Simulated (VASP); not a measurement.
**CeCuSn with rev-vdW-DF2 + U: from relaxation to properties**

What structure does CeCuSn take at this level, and what are its properties? The steps: full relaxation (rev-vdW-DF2 + U), second relaxation and density, ELF and potential (rev-vdW-DF2 + U). The start is a cell from a database of measured crystal structures.

Main program and level: VASP 6.6.1; rev-vdW-DF2, DFT+U (Ce f 6 eV, Cu d 4 eV), spin-polarised from a ferromagnetic start; plane waves and PAW (Ce, Cu, Sn_d).

### 1. The starting structure

Before any relaxation, the start is as follows. Symmetry: P6_3/mmc, No. 194, hexagonal system. The conventional cell has a = 4.583 Å, b = 4.583 Å, c = 7.865 Å, α = 90.00°, β = 90.00°, γ = 120.00°. Nearest to Ce lie 6 Sn at 3.30 Å and 6 Cu at 3.30 Å. Nearest to Cu lie 3 Sn at 2.65 Å and 6 Ce at 3.30 Å. Nearest to Sn lie 3 Cu at 2.65 Å and 6 Ce at 3.30 Å. Farther neighbours are not listed.

Coordinates:

```cif
data_structure
_symmetry_space_group_name_H-M 'P6_3/mmc'
_symmetry_Int_Tables_number 194
_cell_length_a 4.5830
_cell_length_b 4.5830
_cell_length_c 7.8650
_cell_angle_alpha 90.000
_cell_angle_beta 90.000
_cell_angle_gamma 120.000
_cell_volume 143.06
loop_
_atom_site_label
_atom_site_type_symbol
_atom_site_symmetry_multiplicity
_atom_site_Wyckoff_symbol
_atom_site_fract_x
_atom_site_fract_y
_atom_site_fract_z
_atom_site_occupancy
Ce1 Ce 2 a 0.00000 0.00000 0.00000 1
Cu1 Cu 2 c 0.33333 0.66667 0.25000 1
Sn1 Sn 2 d 0.33333 0.66667 0.75000 1
```

### 2. Full relaxation (rev-vdW-DF2 + U)

Properties are meant for the cell that this level of theory prefers, so cell and atoms are relaxed first (ISIF = 3) until forces and stress are small; EDIFFG sets the threshold. rev-vdW-DF2 revises the exchange of vdW-DF2 for solids. LUSE_VDW switches on a nonlocal correlation term for dispersion. A Hubbard U penalises fractional filling of the localised shell, which semilocal functionals favour.

INCAR reads:

```
SYSTEM = CeCuSn
PREC = Accurate
ENCUT = 400
EDIFF = 1E-06
NELM = 150
ISMEAR = 1
SIGMA = 0.2
LREAL = .FALSE.
ALGO = Normal
GGA = MK
AGGAC = 0
LUSE_VDW = .TRUE.
PARAM1 = 0.1234
PARAM2 = 0.711357
ZAB_VDW = -1.8867
LASPH = .TRUE.
NBANDS = 48
ISPIN = 2
MAGMOM = 1 1 0.6 0.6 0 0
LDAU = .TRUE.
LDAUTYPE = 2
LDAUL = 3 2 -1
LDAUU = 6 4 0
LDAUJ = 0 0 0
LDAUPRINT = 1
LMAXMIX = 6
AMIX = 0.2
BMIX = 1E-04
AMIX_MAG = 0.8
BMIX_MAG = 1E-04
LORBIT = 11
LWAVE = .FALSE.
LCHARG = .FALSE.
KPAR = 4
IBRION = 2
NSW = 60
ISIF = 3
EDIFFG = -0.01
```

POSCAR reads:

```
CeCuSn
1.0
    4.5830000000      0.0000000000      0.0000000000
   -2.2915000000      3.9689944255      0.0000000000
    0.0000000000      0.0000000000      7.8650000000
Ce Cu Sn
2 2 2
Direct
    0.0000000000      0.0000000000      0.0000000000
    0.0000000000      0.0000000000      0.5000000000
    0.3333333333      0.6666666667      0.2500000000
    0.6666666667      0.3333333333      0.7500000000
    0.3333333333      0.6666666667      0.7500000000
    0.6666666667      0.3333333333      0.2500000000
```

KPOINTS reads:

```
Automatic mesh
0
Gamma
7 7 4
0 0 0
```

Potentials, in the order of the species: Ce, Cu and Sn_d (PBE family, release 64).

Command:

```bash
$ mpirun -np 4 vasp_std
```

What it wrote:

```text
[banner, memory and clock lines left out]
running    4 mpi-ranks, on    1 nodes
 distrk:  each k-point on    1 cores,    4 groups
 distr:  one band on    1 cores,    1 groups

 POSCAR found type information on POSCAR CeCuSn
 POSCAR found :  3 types and       6 ions
|                                                                             |
|               ----> ADVICE to this user running VASP <----                  |
|                                                                             |
|     You have switched on vdW-DFT.                                           |
|     This routine was written and supplied by Jiri Klimes. We recommend      |
|     that you carefully read and cite the following publications:            |
|       J. Klimes, D.R. Bowler, A. Michelides                                 |
|          J. Phys.: Cond Matt. 22 022201 (2010)                              |
|       J. Klimes, D.R. Bowler, A. Michelides                                 |
|          Phys. Rev. B. 83, 195131 (2011)                                    |
|     and references therein.                                                 |
|                                                                             |

|                                                                             |
|               ----> ADVICE to this user running VASP <----                  |
|                                                                             |
|     You enforced a specific xc type in the INCAR file but a different       |
|     [... a line on the potential file left out ...]
|     I HOPE YOU KNOW WHAT YOU ARE DOING!                                     |
|                                                                             |

 LDA part: xc-table for (Slater+PW92), standard interpolation
 POSCAR, INCAR and KPOINTS ok, starting setup
 FFT: planning ... GRIDC
 FFT: planning ... GRID_SOFT
 FFT: planning ... GRID
 WAVECAR not read
 entering main loop
       N       E                     dE             d eps       ncg     rms          rms(c)
DAV:   1     0.809239211195E+03    0.80924E+03   -0.26810E+04  4608   0.187E+03
DAV:   2     0.178361966607E+03   -0.63088E+03   -0.58849E+03  5072   0.455E+02
DAV:   3     0.106662046906E+01   -0.17730E+03   -0.17092E+03  6024   0.230E+02
DAV:   4    -0.102699287615E+02   -0.11337E+02   -0.11214E+02  7384   0.702E+01
DAV:   5    -0.109948173297E+02   -0.72489E+00   -0.72174E+00  8816   0.158E+01    0.155E+01
DAV:   6    -0.690808116041E+01    0.40867E+01   -0.12454E+01  7200   0.376E+01    0.703E+00
DAV:   7    -0.822318734610E+01   -0.13151E+01   -0.22793E+01  8104   0.136E+01    0.172E+01
DAV:   8    -0.656343240555E+01    0.16598E+01   -0.72969E+00  8400   0.135E+01    0.446E+00
DAV:   9    -0.676420767259E+01   -0.20078E+00   -0.15776E+00  7904   0.372E+00    0.343E+00
DAV:  10    -0.824952350659E+01   -0.14853E+01   -0.72297E+00  8328   0.519E+00    0.907E+00
[... 130 further cycles ...]
DAV: 141    -0.711961645323E+01    0.24176E-02   -0.14461E-03  8048   0.847E-02    0.195E-01
DAV: 142    -0.711864180917E+01    0.97464E-03   -0.13108E-03  7656   0.102E-01    0.155E-01
DAV: 143    -0.711960042350E+01   -0.95861E-03   -0.60444E-04  7376   0.750E-02    0.142E-01
DAV: 144    -0.712067484312E+01   -0.10744E-02   -0.17609E-03  7752   0.123E-01    0.172E-01
DAV: 145    -0.712111946013E+01   -0.44462E-03   -0.38561E-04  7600   0.619E-02    0.152E-01
DAV: 146    -0.712049929759E+01    0.62016E-03   -0.27121E-04  7720   0.477E-02    0.179E-01
DAV: 147    -0.712028129485E+01    0.21800E-03   -0.25066E-05  6400   0.183E-02    0.179E-01
DAV: 148    -0.711954800313E+01    0.73329E-03   -0.28918E-04  7480   0.442E-02    0.193E-01
DAV: 149    -0.712014356727E+01   -0.59556E-03   -0.12109E-04  7816   0.380E-02    0.191E-01
DAV: 150    -0.712069907107E+01   -0.55550E-03   -0.11782E-04  7360   0.302E-02
|                                                                             |
|           W    W    AA    RRRRR   N    N  II  N    N   GGGG   !!!           |
|           W    W   A  A   R    R  NN   N  II  NN   N  G    G  !!!           |
|           W    W  A    A  R    R  N N  N  II  N N  N  G       !!!           |
|           W WW W  AAAAAA  RRRRR   N  N N  II  N  N N  G  GGG   !            |
|           WW  WW  A    A  R   R   N   NN  II  N   NN  G    G                |
|           W    W  A    A  R    R  N    N  II  N    N   GGGG   !!!           |
|                                                                             |
|     The electronic self-consistency was not achieved in the given           |
|     number of steps (NELM). The forces and other quantities evaluated       |
|     might not be reliable so examine the results carefully. If you find     |
|     spurious results, we suggest increasing NELM, if you were close to      |
|     convergence or switching to a different ALGO or adjusting the           |
|     density mixing parameters otherwise.                                    |
|                                                                             |

   1 F= -.71206991E+01 E0= -.71135984E+01  d E =-.712070E+01  mag=     1.8072
 curvature:   0.00 expect dE= 0.000E+00 dE for cont linesearch  0.000E+00
 trial: gam= 0.00000 g(F)=  0.110E-44 g(S)=  0.201E+00 ort = 0.000E+00 (trialstep = 0.100E+01)
 search vector abs. value=  0.201E+00
 bond charge predicted
       N       E                     dE             d eps       ncg     rms          rms(c)
DAV:   1    -0.142530858914E+02   -0.71329E+01   -0.10261E+02  5448   0.111E+02    0.200E+01
DAV:   2    -0.866269487817E+01    0.55904E+01   -0.21420E+01  6656   0.652E+01    0.908E+00
DAV:   3    -0.777847463898E+01    0.88422E+00   -0.14594E+01  6760   0.181E+01    0.973E+00
DAV:   4    -0.725493849496E+01    0.52354E+00   -0.48545E+00  8088   0.167E+01    0.355E+00
DAV:   5    -0.731510962020E+01   -0.60171E-01   -0.13944E+00  6744   0.119E+01    0.599E+00
DAV:   6    -0.782450482118E+01   -0.50940E+00   -0.16301E+00  8312   0.348E+00    0.795E+00
DAV:   7    -0.786929258330E+01   -0.44788E-01   -0.50511E-02  6648   0.119E+00    0.789E+00
DAV:   8    -0.748650053637E+01    0.38279E+00   -0.91705E-02  8424   0.134E+00    0.749E+00
DAV:   9    -0.730660154297E+01    0.17990E+00   -0.99857E+00  7760   0.382E+00    0.509E+00
DAV:  10    -0.749395649006E+01   -0.18735E+00   -0.16295E-01  7704   0.263E+00    0.454E+00
DAV:  11    -0.734889399700E+01    0.14506E+00   -0.10729E-01  7248   0.133E+00    0.237E+00
DAV:  12    -0.712580823886E+01    0.22309E+00   -0.25953E-01  7248   0.212E+00    0.119E+00
DAV:  13    -0.730996843278E+01   -0.18416E+00   -0.83240E-01  7696   0.141E+00    0.378E+00
DAV:  14    -0.715931535446E+01    0.15065E+00   -0.44930E-01  6936   0.177E+00    0.198E+00
DAV:  15    -0.716866484798E+01   -0.93495E-02   -0.21570E-02  7608   0.643E-01    0.172E+00
DAV:  16    -0.713985486289E+01    0.28810E-01   -0.27419E-01  8736   0.596E-01    0.114E+00
DAV:  17    -0.715076418888E+01   -0.10909E-01   -0.61112E-03  7424   0.455E-01    0.772E-01
DAV:  18    -0.715169482345E+01   -0.93063E-03   -0.44300E-03  8336   0.221E-01    0.645E-01
DAV:  19    -0.714949822539E+01    0.21966E-02   -0.23136E-02  7064   0.373E-01    0.370E-01
DAV:  20    -0.715260952049E+01   -0.31113E-02   -0.51996E-03  7760   0.248E-01    0.552E-01
DAV:  21    -0.715156445971E+01    0.10451E-02   -0.50627E-04  7592   0.105E-01    0.519E-01
DAV:  22    -0.715171299906E+01   -0.14854E-03   -0.98844E-05  8096   0.294E-02    0.540E-01
DAV:  23    -0.714952284517E+01    0.21902E-02   -0.25471E-03  7664   0.826E-02    0.346E-01
DAV:  24    -0.715037995551E+01   -0.85711E-03   -0.70969E-04  7304   0.768E-02    0.409E-01
DAV:  25    -0.715090102786E+01   -0.52107E-03   -0.48231E-03  7464   0.173E-01    0.356E-01
DAV:  26    -0.715003108930E+01    0.86994E-03   -0.44607E-03  8112   0.121E-01    0.214E-01
DAV:  27    -0.715046379210E+01   -0.43270E-03   -0.46847E-04  7456   0.781E-02    0.162E-01
DAV:  28    -0.715055733338E+01   -0.93541E-04   -0.15007E-03  7496   0.810E-02    0.705E-02
DAV:  29    -0.715085220499E+01   -0.29487E-03   -0.33381E-03  7280   0.112E-01    0.949E-02
DAV:  30    -0.715098520353E+01   -0.13300E-03   -0.20116E-04  6696   0.491E-02    0.117E-01
[...]
DAV:  38    -0.715165823090E+01    0.12929E-04   -0.73376E-06  4472   0.899E-03    0.246E-01
DAV:  39    -0.715152582323E+01    0.13241E-03   -0.43372E-04  7424   0.672E-02    0.221E-01
DAV:  40    -0.715144568532E+01    0.80138E-04   -0.19175E-03  7384   0.138E-01    0.200E-01
DAV:  41    -0.715127233104E+01    0.17335E-03   -0.69030E-04  7360   0.648E-02    0.156E-01
DAV:  42    -0.715112046498E+01    0.15187E-03   -0.92129E-04  7192   0.631E-02    0.604E-02
DAV:  43    -0.715119051540E+01   -0.70050E-04   -0.10222E-04  7416   0.364E-02    0.245E-02
DAV:  44    -0.715122461164E+01   -0.34096E-04   -0.61155E-04  7440   0.755E-02    0.213E-02
DAV:  45    -0.715123945970E+01   -0.14848E-04   -0.41558E-05  6656   0.288E-02    0.115E-02
DAV:  46    -0.715124231350E+01   -0.28538E-05   -0.18500E-05  5232   0.191E-02    0.134E-02
DAV:  47    -0.715124427355E+01   -0.19601E-05   -0.12346E-05  4400   0.101E-02    0.129E-02
DAV:  48    -0.715124323311E+01    0.10404E-05   -0.30008E-06  4496   0.628E-03    0.832E-03
DAV:  49    -0.715124245555E+01    0.77756E-06   -0.35397E-06  4176   0.758E-03
   2 F= -.71512425E+01 E0= -.71540275E+01  d E =-.305434E-01  mag=     1.7405
[... from here on, the cycles between the ionic steps are left out ...]
   3 F= -.10298369E+02 E0= -.10300543E+02  d E =-.317767E+01  mag=     2.1220
   4 F= -.10356404E+02 E0= -.10358355E+02  d E =-.323571E+01  mag=     2.1159
   5 F= -.10367941E+02 E0= -.10369826E+02  d E =-.324724E+01  mag=     2.1139
   6 F= -.10374302E+02 E0= -.10376139E+02  d E =-.325360E+01  mag=     2.1125
   7 F= -.10376650E+02 E0= -.10378464E+02  d E =-.325595E+01  mag=     2.1118
   8 F= -.10377618E+02 E0= -.10379421E+02  d E =-.325692E+01  mag=     2.1115
   9 F= -.10378050E+02 E0= -.10379848E+02  d E =-.325735E+01  mag=     2.1113
  10 F= -.10378254E+02 E0= -.10380049E+02  d E =-.325756E+01  mag=     2.1112
  11 F= -.10378353E+02 E0= -.10380146E+02  d E =-.325765E+01  mag=     2.1111
  12 F= -.10378401E+02 E0= -.10380194E+02  d E =-.325770E+01  mag=     2.1111
  13 F= -.10378425E+02 E0= -.10380218E+02  d E =-.325773E+01  mag=     2.1111
  14 F= -.10378437E+02 E0= -.10380230E+02  d E =-.325774E+01  mag=     2.1111
  15 F= -.10378443E+02 E0= -.10380236E+02  d E =-.325774E+01  mag=     2.1111
  16 F= -.10378446E+02 E0= -.10380238E+02  d E =-.325775E+01  mag=     2.1111
  17 F= -.10378447E+02 E0= -.10380240E+02  d E =-.325775E+01  mag=     2.1111
  18 F= -.10378448E+02 E0= -.10380241E+02  d E =-.325775E+01  mag=     2.1111
  19 F= -.10378448E+02 E0= -.10380241E+02  d E =-.325775E+01  mag=     2.1111
  20 F= -.10381387E+02 E0= -.10383113E+02  d E =-.293847E-02  mag=     2.1058
  21 F= -.10381245E+02 E0= -.10382959E+02  d E =-.279658E-02  mag=     2.1048
  22 F= -.10381376E+02 E0= -.10383099E+02  d E =-.292779E-02  mag=     2.1056
  23 F= -.10381383E+02 E0= -.10383107E+02  d E =-.293421E-02  mag=     2.1057
  24 F= -.10382435E+02 E0= -.10384175E+02  d E =-.105248E-02  mag=     2.1009
  25 F= -.10383170E+02 E0= -.10384946E+02  d E =-.178783E-02  mag=     2.0950
 curvature:  -1.27 expect dE=-0.118E-03 dE for cont linesearch -0.531E-04
 ZBRENT: extrapolating
 opt :   2.3302  next Energy=   -10.383228 (dE=-0.185E-02)
 bond charge predicted
       N       E                     dE             d eps       ncg     rms          rms(c)
DAV:   1    -0.103837941008E+02   -0.62453E-03   -0.52370E-02  5272   0.222E+00    0.202E-01
DAV:   2    -0.103839342008E+02   -0.14010E-03   -0.70736E-03  5832   0.751E-01    0.162E-01
DAV:   3    -0.103835537185E+02    0.38048E-03   -0.50765E-04  7312   0.174E-01    0.113E-01
DAV:   4    -0.103832256611E+02    0.32806E-03   -0.56382E-04  7320   0.206E-01    0.250E-02
DAV:   5    -0.103832317810E+02   -0.61199E-05   -0.12059E-04  6376   0.990E-02    0.178E-02
DAV:   6    -0.103832286646E+02    0.31164E-05   -0.20159E-05  7160   0.322E-02    0.122E-02
DAV:   7    -0.103832288161E+02   -0.15147E-06   -0.63670E-06  5376   0.240E-02
  26 F= -.10383229E+02 E0= -.10385021E+02  d E =-.184618E-02  mag=     2.0931
 curvature:  -1.39 expect dE=-0.158E-04 dE for cont linesearch -0.116E-05
 trial: gam= 0.00000 g(F)=  0.219E-45 g(S)=  0.114E-04 ort =-0.394E-04 (trialstep = 0.111E+01)
 search vector abs. value=  0.114E-04
 reached required accuracy - stopping structural energy minimisation
```

The job ended after 54 min (4 MPI ranks of Intel Xeon 6975P-C (Granite Rapids), shared host; peak memory 2.6 GiB; 3.6 h of CPU time).

Lines that name or quote the potential files are left out of all logs, and their timing lines are given in words.

(Part 1 of 4 ends here.)

[Lines on the potential files, build, host, timing and source positions are cut from VASP's logs without a mark.]

[Logs are printed without paths, hosts, clocks, repeated set-up lines and the standing remarks that a program may print on its own settings, such as how far it seeks lower states.]

[Hosts, paths, dates, database ids (printed as entryN), source tags and the programs' standing remarks are cut or masked in the printed files.]

[A measured line is paired with the nearest computed mode of its activity, which favours agreement.]

[In band tables of VASP the shares of atoms and orbitals are scaled to a sum of 1 inside the atoms' spheres.]
